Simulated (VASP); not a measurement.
Calculation: LDA (Ceperley-Alder, Perdew-Zunger), VASP's LDA PAW potentials (set 64) (plane waves; VASP).

VASP input:

KPOINTS:
```
Automatic mesh
0
G
 8 8 8
```

### INCAR
```
ISIF  =  3
ISMEAR  =  0
ENCUT  =  620   # plane-wave cut-off (eV)
NSW  =  40   # most ionic steps
EDIFF  =  1E-6   # SCF stop (eV)
LWAVE  =  .FALSE.
ALGO  =  Normal   # blocked Davidson
LREAL  =  .FALSE.
PREC  =  Accurate
PSTRESS  =  200
EDIFFG  =  -0.02
IBRION  =  2   # conjugate gradients
SIGMA  =  0.05   # width (eV)
LASPH  =  .TRUE.   # aspherical one-centre terms
NELM  =  100   # most electronic steps
LCHARG  =  .FALSE.
SYSTEM  =  Li2S
```

POSCAR:
```
Li2S
1
    0.0000000000     2.5500457768     2.5500457768
    2.5500457768     0.0000000000     2.5500457768
    2.5500457768     2.5500457768    -0.0000000000
Li S
2 1
Direct
  0.2500000000   0.2500000000   0.2500000000
  0.7500000000   0.7500000000   0.7500000000
  0.0000000000   0.0000000000   0.0000000000
```

POTCAR, in this order: Li_sv S (LDA.64 set). Program: vasp_std.

Output

### OUTCAR
```
 ion  position               nearest neighbor table
   1  0.250  0.250  0.250-   3 2.21   3 2.21   3 2.21   3 2.21   2 2.55   2 2.55   2 2.55   2 2.55
                             2 2.55   2 2.55
   2  0.750  0.750  0.750-   3 2.21   3 2.21   3 2.21   3 2.21   1 2.55   1 2.55   1 2.55   1 2.55
                             1 2.55   1 2.55
   3  0.000  0.000  0.000-   2 2.21   2 2.21   2 2.21   1 2.21   2 2.21   1 2.21   1 2.21   1 2.21
  LATTYP: Found a face centered cubic cell.
 ALAT       =     5.1000915536
 Subroutine PRICEL returns:
 Original cell was already a primitive cell.
 Subroutine GETGRP returns: Found 48 space group operations
The static configuration has the point symmetry O_h .
The dynamic configuration has the point symmetry O_h .
 Subroutine INISYM returns: Found 48 space group operations
 Subroutine IBZKPT returns following result:
 Found     29 irreducible k-points:

 Following reciprocal coordinates:
            Coordinates               Weight
  0.000000  0.000000  0.000000      1.000000
  0.125000  0.000000  0.000000      8.000000
  0.250000  0.000000  0.000000      8.000000
  0.375000  0.000000  0.000000      8.000000
  0.500000  0.000000  0.000000      4.000000
  0.125000  0.125000  0.000000      6.000000
...
```

File OSZICAR:
```
       N       E                     dE             d eps       ncg     rms          rms(c)
DAV:   1     0.420986709862E+02    0.42099E+02   -0.64220E+03   588   0.134E+03
DAV:   2    -0.706494576542E+01   -0.49164E+02   -0.46854E+02   726   0.227E+02
DAV:   3    -0.126967678567E+02   -0.56318E+01   -0.56120E+01   992   0.608E+01
DAV:   4    -0.128391952279E+02   -0.14243E+00   -0.14227E+00   858   0.119E+01
DAV:   5    -0.128414677908E+02   -0.22726E-02   -0.22723E-02   858   0.130E+00    0.496E+00
DAV:   6    -0.125388037195E+02    0.30266E+00   -0.55081E-01   638   0.360E+00    0.375E+00
DAV:   7    -0.125018532826E+02    0.36950E-01   -0.20429E-01   830   0.225E+00    0.214E+00
DAV:   8    -0.125017217871E+02    0.13150E-03   -0.25752E-02   688   0.121E+00    0.724E-01
DAV:   9    -0.125011787865E+02    0.54300E-03   -0.20445E-03   728   0.277E-01    0.177E-01
DAV:  10    -0.125012093146E+02   -0.30528E-04   -0.13589E-04   796   0.103E-01    0.413E-02
DAV:  11    -0.125012099857E+02   -0.67110E-06   -0.59083E-06   738   0.268E-02
   1 F= -.83612767E+01 E0= -.83612767E+01  d E =-.836128E+01
```

### OUTCAR
```
------------------------ aborting loop because EDIFF is reached ----------------------------------------
  FORCE on cell =-STRESS in cart. coord.  units (eV):
  Direction    XX          YY          ZZ          XY          YZ          ZX
  --------------------------------------------------------------------------------------
  Total        4.1565281      4.1565281      4.1565281      0.0000000      0.0000000     -0.0000000
  in kB      200.8016945    200.8016945    200.8016945      0.0000000      0.0000000     -0.0000000
  external PRESSURE =       0.8016945 kB  Pullay stress =     200.0000000 kB
  volume of cell :       33.16
      direct lattice vectors                 reciprocal lattice vectors
     0.000000000  2.550045777  2.550045777    -0.196074911  0.196074911  0.196074911
     2.550045777  0.000000000  2.550045777     0.196074911 -0.196074911  0.196074911
     2.550045777  2.550045777  0.000000000     0.196074911  0.196074911 -0.196074911
 POSITION                                       TOTAL-FORCE (eV/Angst)
 -----------------------------------------------------------------------------------
      1.27502      1.27502      1.27502         0.000000      0.000000      0.000000
      3.82507      3.82507      3.82507        -0.000000     -0.000000     -0.000000
      0.00000      0.00000      0.00000         0.000000     -0.000000      0.000000
 -----------------------------------------------------------------------------------
    total drift:                                0.000000     -0.000000      0.000000
  FREE ENERGIE OF THE ION-ELECTRON SYSTEM (eV)
  ---------------------------------------------------
  free  energy   TOTEN  =       -12.5012099857 eV

  energy  without entropy=      -12.5012099857  energy(sigma->0) =      -12.50120999
  enthalpy is  TOTEN    =        -8.3612767345 eV   P V=        4.1399332512

 reached required accuracy - stopping structural energy minimisation
```
(Selected blocks of OUTCAR.)

OUTCAR:
```
 val. band max:        3.9295430651   @ k =   0.0000   0.0000   0.0000

 cond. band min:       6.6870316931   @ k =   0.5000   0.5000   0.0000


 Fermi energy:         4.1326488600

 k-point     1 :       0.0000    0.0000    0.0000
  band No.  band energies     occupation
      1     -39.0043      2.00000
      2     -38.8383      2.00000
      3      -8.0918      2.00000
      4       3.9295      2.00000
      5       3.9295      2.00000
      6       3.9295      2.00000
      7       9.8763      0.00000
      8       9.8763      0.00000
      9       9.8763      0.00000
     10       9.9658      0.00000

 k-point     2 :       0.1250    0.0000    0.0000
  band No.  band energies     occupation
      1     -38.9973      2.00000
      2     -38.8436      2.00000
      3      -8.0054      2.00000
      4       3.0442      2.00000
      5       3.7718      2.00000
      6       3.7718      2.00000
      7      10.1186      0.00000
      8      10.2159      0.00000
      9      10.2159      0.00000
     10      10.8417      0.00000

 k-point     3 :       0.2500    0.0000    0.0000
  band No.  band energies     occupation
      1     -38.9771      2.00000
      2     -38.8598      2.00000
      3      -7.7742      2.00000
      4       1.4624      2.00000
      5       3.4510      2.00000
      6       3.4510      2.00000
      7      10.6330      0.00000
      8      10.6330      0.00000
      9      10.6392      0.00000
     10      12.4084      0.00000

 k-point     4 :       0.3750    0.0000    0.0000
  band No.  band energies     occupation
      1     -38.9482      2.00000
      2     -38.8849      2.00000
      3      -7.5023      2.00000
      4       0.2013      2.00000
      5       3.1886      2.00000
      6       3.1886      2.00000
      7      10.4369      0.00000
      8      10.4369      0.00000
      9      11.2780      0.00000
     10      13.4728      0.00000

 k-point     5 :       0.5000    0.0000    0.0000
...
```

The compound is Li2S in the antifluorite structure. It was relaxed first under an external pressure of 20 GPa.
